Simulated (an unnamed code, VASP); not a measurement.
Two plane-wave programs on Be24HCO

```
CELL_PARAMETERS angstrom
4.58000 0.00000 0.00000
3.43500 5.94960 0.00000
0.00000 0.00000 17.38265
ATOMIC_POSITIONS crystal
Be 0.83333 0.22222 0.05753
Be 0.33333 0.22222 0.05753
Be 0.83333 0.55556 0.05753
Be 0.33333 0.55556 0.05753
Be 0.83333 0.88889 0.05753
Be 0.33333 0.88889 0.05753
Be 0.00137 0.99715 0.16130
Be 0.50247 0.99806 0.16102
Be 0.00006 0.33465 0.16323
Be 0.49891 0.33323 0.16051
Be 0.99990 0.66803 0.15992
Be 0.49825 0.66845 0.16083
Be 0.83239 0.22285 0.25918
Be 0.33475 0.21959 0.25962
Be 0.83631 0.55416 0.26044
Be 0.33181 0.55534 0.25839
Be 0.83192 0.89048 0.26135
Be 0.33140 0.89140 0.26166
Be 0.00175 0.00294 0.36616
Be 0.49612 0.99923 0.36608
Be 0.00451 0.32713 0.37224
Be 0.49415 0.33956 0.35873
Be 0.00556 0.66875 0.36307
Be 0.49460 0.66370 0.36002
C 0.13955 0.14284 0.44977
H 0.99315 0.34396 0.45937
O 0.22050 0.03586 0.50869
```

Alike in both runs: functional LDA; k mesh 3 × 2 × 1; occupations fermi-dirac, width 0.15 eV; no spin polarisation.

The unnamed code relaxed the structure, and its values are those at the end. VASP's run is a single point on that final structure, the one shown.

|  | VASP | unnamed code |
| --- | --- | --- |
| version | VASP 6.6.1 | unnamed code |
| potentials or method | VASP PAW LDA potentials, release 64 (Be, C, H, O) | scalar-relativistic, plane waves, PAW |
| plane-wave cutoff (eV) | 520 | 420 |
| valence electrons in the cell | 59 | 59 |

|  | VASP | unnamed code | unnamed code less VASP |
| --- | --- | --- | --- |
| rms of the force components (eV/Å) | 0.109 | 0.026 | -0.0830 |

Caveats: the k mesh is coarse (spacing up to 0.53 Å⁻¹), so the values aren't converged; the standard files for N, O and F lose accuracy on very short bonds; an odd number of electrons without spin polarisation forces a metal; a magnetic or distorted state may lie lower.

Time and hardware:

- unnamed code: 32 s of wall time on 1 thread of an AMD EPYC 9R14 (Zen 4), started by `dft run input.yaml --threads 1 --pin off --max-ram 3072MiB --backend cpu --events-out ev --progress --plain --runs-dir out`.

Each time is that of a single run on a shared host, so it is rough. The unnamed code's time covers its whole relaxation, of 7 steps. The unnamed code was a development build. These times show the scale of the cost.
